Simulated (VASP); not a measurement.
# HfOs (Fm-3m) in VASP: notebook

Runs on HfOs. Level: PBE. Tasks: single point, relaxation of cell and atoms.

Everything below comes from runs of VASP 6.6.1. Logs are shortened: lines on timing, memory, paths and dates and some standing lists are left out, and cuts for length are marked.

### Step 1. The cell of the first run

Symmetry: Fm-3m, No. 225, cubic system. Conventional cell: a = 5.398 Å, b = 5.398 Å, c = 5.398 Å, α = 90.00°, β = 90.00°, γ = 90.00°. Within 3.6 Å of Hf (site symmetry m-3m) lie 6 Os at 2.70 Å. Within 3.6 Å of Os (site symmetry m-3m) lie 6 Hf at 2.70 Å.

The cell was generated, and may not be a known phase.

### Step 2. Single point, PBE

The input, INCAR:

```
SYSTEM = HfOs
ALGO = Normal
EDIFF = 1E-6
ENCUT = 600
GGA = PE
GGA_COMPAT = .FALSE.
ISIF = 2
ISMEAR = 0
LASPH = .TRUE.
LCHARG = .FALSE.
LREAL = .FALSE.
LWAVE = .FALSE.
NBANDS = 16
NELM = 120
PREC = Accurate
SIGMA = 0.1
```

The input, KPOINTS:

```
k-points
0
G
  18 18 18
  0 0 0
```

The input, POSCAR:

```
HfOs
1.0
    0.0000000000      2.6988035921      2.6988035921
    2.6988035921      0.0000000000      2.6988035921
    2.6988035921      2.6988035921      0.0000000000
Hf Os
1 1
Direct
    0.0000000000      0.0000000000      0.0000000000
    0.5000000000      0.5000000000      0.5000000000
```

Potentials or basis: VASP PAW PBE potentials, release 64 (Hf_pv, Os).

The run is started by

```console
$ cat potpaw_PBE.64/Hf_pv/POTCAR potpaw_PBE.64/Os/POTCAR > POTCAR
$ mpirun -np 1 vasp_std > vasp.out
```

OUTCAR:

```text
SYSTEM = HfOs
   EDIFF = 1E-6
   ENCUT = 600
   GGA = PE
   ISIF = 2
   ISMEAR = 0
   LASPH = .TRUE.
   LREAL = .FALSE.
   NELM = 120
   PREC = Accurate

 ion  position               nearest neighbor table
   1  0.000  0.000  0.000-   2 2.70   2 2.70   2 2.70   2 2.70   2 2.70   2 2.70
   2  0.500  0.500  0.500-   1 2.70   1 2.70   1 2.70   1 2.70   1 2.70   1 2.70

  LATTYP: Found a face centered cubic cell.
 ALAT       =     5.3976071842

  Lattice vectors:

 A1 = (   0.0000000000,   2.6988035921,   2.6988035921)
 A2 = (   2.6988035921,   0.0000000000,   2.6988035921)
 A3 = (   2.6988035921,   2.6988035921,   0.0000000000)

Analysis of symmetry for initial positions (statically):
=====================================================================
 Subroutine PRICEL returns:
 Original cell was already a primitive cell.

 Routine SETGRP: Setting up the symmetry group for a
 face centered cubic supercell.

 Subroutine GETGRP returns: Found 48 space group operations
 (whereof 48 operations were pure point group operations)
 out of a pool of 48 trial point group operations.

The static configuration has the point symmetry O_h .

Analysis of symmetry for dynamics (positions and initial velocities):
=====================================================================
 Subroutine PRICEL returns:
 Original cell was already a primitive cell.

 Routine SETGRP: Setting up the symmetry group for a
 face centered cubic supercell.

 Subroutine GETGRP returns: Found 48 space group operations
 (whereof 48 operations were pure point group operations)
 out of a pool of 48 trial point group operations.

The dynamic configuration has the point symmetry O_h .

 Subroutine INISYM returns: Found 48 space group operations
 (whereof 48 operations are pure point group operations),
 and found     1 'primitive' translations

----------------------------------------------------------------------------------------

                                     Primitive cell

  volume of cell :      39.3137

  direct lattice vectors                    reciprocal lattice vectors
     0.000000000  2.698803592  2.698803592    -0.185267280  0.185267280  0.185267280
     2.698803592  0.000000000  2.698803592     0.185267280 -0.185267280  0.185267280
     2.698803592  2.698803592  0.000000000     0.185267280  0.185267280 -0.185267280

  length of vectors
     3.816684642  3.816684642  3.816684642     0.320892341  0.320892341  0.320892341

[... 79 lines left out ...]
   NELM   =    120;   NELMIN=  2; NELMDL= -5     # of ELM steps
   EDIFF  = 0.1E-05   stopping-criterion for ELM
   LREAL  =      F    real-space projection
   EDIFFG = 0.1E-04   stopping-criterion for IOM
   NSW    =      0    number of steps for IOM
   IBRION =     -1    ionic relax: 0-MD 1-quasi-New 2-CG
   NFREE  =      0    steps in history (QN), initial steepest desc. (CG)
   ISIF   =      2    stress and relaxation
   ISYM   =      2    0-nonsym 1-usesym 2-fastsym
   POTIM  = 0.5000    time-step for ionic-motion
   TEBEG  =    0.0;   TEEND  =   0.0 temperature during run
   PSTRESS=    0.0 pullay stress
   NELECT =      18.0000    total number of electrons
   NUPDOWN=      -1.0000    fix difference up-down
   EMIN   =  10.00;   EMAX   =-10.00  energy-range for DOS
   EFERMI =   0.00;   METHOD = LEGACY
   ISMEAR =     0;   SIGMA  =   0.10  broadening in eV -4-tet -1-fermi 0-gaus
   EFERMI_NEDOS =   21; number of points for ismear=-14 and -15
   IALGO  =     38    algorithm
   IMIX   =      4    mixing-type and parameters
     AMIX     =   0.40;   BMIX     =  1.00
     AMIX_MAG =   1.60;   BMIX_MAG =  1.00
  volume/ion in A,a.u.               =      19.66       132.65
  Fermi-wavevector in a.u.,A,eV,Ry     =   1.261782  2.384423 21.661757  1.592094
  Thomas-Fermi vector in A             =   2.395224
   LORBIT       =      0    0 simple, 1 ext, 2 COOP (PROOUT), +10 PAW based schemes
   GGA     = PE    functional components
   LHFCALC =     F    Hartree Fock is set to
   AEXX    =    0.0000 exact exchange contribution
   IVDW    =     0    specifies the selected vdW correction
   LEPSILON=     F    determine dielectric tensor
   LRPA    =     F    only Hartree local field effects (RPA)
 non-spin polarized calculation
 Gauss-broadening in eV      SIGMA  =   0.10
  energy-cutoff  :      600.00
  volume of cell :       39.31
 maximum number of plane-waves:      1363
   NGX = 15   NGY = 15   NGZ = 15

 number of electron      18.0000000 magnetization

 Free energy of the ion-electron system (eV)
  ---------------------------------------------------
  ext. energy  EPLUGINS =         0.00000000
  ---------------------------------------------------
  free energy    TOTEN  =       -20.56578184 eV

  energy without entropy =      -20.55475393  energy(sigma->0) =      -20.56026788

 E-fermi :   5.0787     XC(G=0): -11.8622

 val. band max:        5.0763150854   @ k =   0.5000   0.3889   0.0000
 cond. band min:       5.0788183160   @ k =   0.3889   0.2778   0.0000
 fundamental gap:      0.0025032306
 Fermi energy:         5.0786508361

 k-point     1 :       0.0000    0.0000    0.0000
  band No.  band energies     occupation
      1     -25.0617      2.00000
      2     -25.0617      2.00000
      3     -25.0617      2.00000
      4      -2.3760      2.00000
      5       1.7839      2.00000
      6       1.7839      2.00000
[... 433 lines left out ...]
      3     -25.0828      2.00000
      4      -1.0352      2.00000
      5       2.1142      2.00000
      6       2.4446      2.00000
[... 8 lines left out ...]
     15      12.8313      0.00000
     16      15.4285      0.00000

 [... further k-points ...]

------------------------ aborting loop because EDIFF is reached ----------------------------------------

  FORCE on cell =-STRESS in cart. coord.  units (eV):
  Direction    XX          YY          ZZ          XY          YZ          ZX
  --------------------------------------------------------------------------------------
  -------------------------------------------------------------------------------------
  Total       -0.1531992     -0.1531992     -0.1531992      0.0000000      0.0000000     -0.0000000
  in kB       -6.2434314     -6.2434314     -6.2434314      0.0000000      0.0000000     -0.0000000
  external PRESSURE =      -6.2434314 kB  Pullay stress =       0.0000000 kB

 VOLUME and BASIS-vectors are now :
 -----------------------------------------------------------------------------
  energy-cutoff  :      600.00
  volume of cell :       39.31
      direct lattice vectors                 reciprocal lattice vectors
     0.000000000  2.698803592  2.698803592    -0.185267280  0.185267280  0.185267280
     2.698803592  0.000000000  2.698803592     0.185267280 -0.185267280  0.185267280
     2.698803592  2.698803592  0.000000000     0.185267280  0.185267280 -0.185267280

 POSITION                                       TOTAL-FORCE (eV/Angst)
 -----------------------------------------------------------------------------------
      0.00000      0.00000      0.00000        -0.000000      0.000000     -0.000000
      2.69880      2.69880      2.69880         0.000000      0.000000      0.000000
 -----------------------------------------------------------------------------------
    total drift:                               -0.000000      0.000000      0.000000

  FREE ENERGIE OF THE ION-ELECTRON SYSTEM (eV)
  ---------------------------------------------------
  free  energy   TOTEN  =       -20.5657818406 eV

  energy  without entropy=      -20.5547539291  energy(sigma->0) =      -20.56026788
```

Run time: 3.5 min. Hardware: 1 thread of Intel Xeon 8259CL, shared host; peak memory 0.31 GiB.

Results:

```yaml
Free_energy: -20.5658 eV
Pressure: -0.6 GPa
Band_gap_on_the_k_mesh: zero (bands 9 and 10 overlap by 0.27 eV)
```

Caveat: spin-orbit coupling is left out, which moves the levels of the heavy elements.

### Step 3. Relaxation of cell and atoms, PBE

The input, INCAR:

```
ALGO = Normal ; EDIFF = 1E-7
EDIFFG = -0.01 ; ENCUT = 600
GGA = PE ; GGA_COMPAT = False
IBRION = 2 ; ISIF = 3
ISMEAR = 0 ; LASPH = True
LCHARG = False ; LREAL = False
LWAVE = False ; NELM = 120
NELMIN = 4 ; NSW = 100
PREC = Accurate ; SIGMA = 0.1
```

The input, KPOINTS:

```
k-points
0
Gamma
  18 18 18
```

The input, POSCAR:

```
HfOs
1.0
    0.0000000000      2.6995762751      2.6995762751
    2.6995762751      0.0000000000      2.6995762751
    2.6995762751      2.6995762751      0.0000000000
Hf Os
1 1
Direct
    0.0000000000      0.0000000000      0.0000000000
    0.5000000000      0.5000000000      0.5000000000
```

Potentials or basis: VASP PAW PBE potentials, release 64 (Hf_pv, Os).

The run is started by

```console
$ cat potpaw_PBE.64/Hf_pv/POTCAR potpaw_PBE.64/Os/POTCAR > POTCAR
$ mpirun -np 1 vasp_std > vasp.out
```

Wall time 5.4 min (1 thread of Intel Xeon 8259CL, shared host); peak memory 0.3 GiB.

It converged, with:

```yaml
Free_energy: -20.5661 eV
Relaxed_volume: 19.58 Å³/atom
Relaxed_cell: a = 3.812 Å, b = 3.812 Å, c = 3.812 Å, α = 60.00°, β = 60.00°, γ = 60.00°
Space_group_after_relaxing_to_0.1_Å: Fm-3m (No. 225)
Energy_gained_by_relaxing: 0.2 meV/atom
Ionic_steps: 3
Pressure_after_relaxing: 0.0 GPa
Band_gap_on_the_k_mesh: zero (bands 9 and 10 overlap by 0.27 eV)
```

Step by step:
| step | energy change (eV) | largest force (eV/Å) | pressure (GPa) | volume (Å³) |
| --- | --- | --- | --- | --- |
| 1 | 0.0000 | 0.0000 | -0.77 | 39.35 |
| 2 | 0.0011 | 0.0000 | 1.49 | 38.81 |
| 3 | -0.0005 | 0.0000 | 0.00 | 39.16 |

Final structure:
```
CELL_PARAMETERS angstrom
0.00000 2.69523 2.69523
2.69523 0.00000 2.69523
2.69523 2.69523 0.00000
ATOMIC_POSITIONS crystal
Hf 0.00000 0.00000 0.00000
Os 0.50000 0.50000 0.50000
```

Levels at points of the mesh, in eV from the Fermi level:
| k point | band 7 | band 8 | band 9 | band 10 | band 11 | band 12 |
| --- | --- | --- | --- | --- | --- | --- |
| (0.00, 0.00, 0.00) | -2.95 | -2.95 | -2.95 | 5.45 | 5.45 | 5.45 |
| (0.50, 0.00, 0.00) | -1.33 | -0.20 | -0.20 | 0.64 | 0.81 | 0.81 |
| (0.50, 0.50, 0.00) | -2.13 | 0.07 | 0.12 | 0.12 | 4.36 | 4.36 |

Caveat: spin-orbit coupling is left out, which moves the levels of the heavy elements.
